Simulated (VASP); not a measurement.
Data:

```yaml
crystal:
  lattice:
    - [2.95000, 0.00000, 0.00000]
    - [0.00000, 2.95000, 0.00000]
    - [0.00000, 0.00000, 2.95000]
  atoms:
    - { symbol: Zn, position: [0.50123, 0.49439, 0.51075] }
    - { symbol: Cu, position: [0.99877, 0.00562, 0.98925] }
```

The numbers are results of PBE GGA, VASP's PBE PAW potentials (set 64) (plane waves; VASP), not measurements. Settings: 300 eV cut-off, 8×8×8 Γ-centred mesh shifted by (0.5, 0.5, 0.5), Fermi-Dirac smearing of 0.050 eV, potentials Zn Cu.

Q: Estimate the energy per atom (σ→0), largest force, band gap (on the k-mesh) with the smallest direct gap where there is one.

A: 
The band gap (on the k-mesh) comes out as none (metal, semimetal or under 0.01 eV), the energy per atom (σ→0) is -2.489 eV/atom and the largest force is 0.337 eV/Å.

The absolute energy has meaning only against runs of the same code, potentials and settings.

The structure is a typed CuZn crystal. The cell was not relaxed at this level, atoms are displaced from their ideal sites. The electron count is odd and the run is not spin-polarised, which forces a metal.
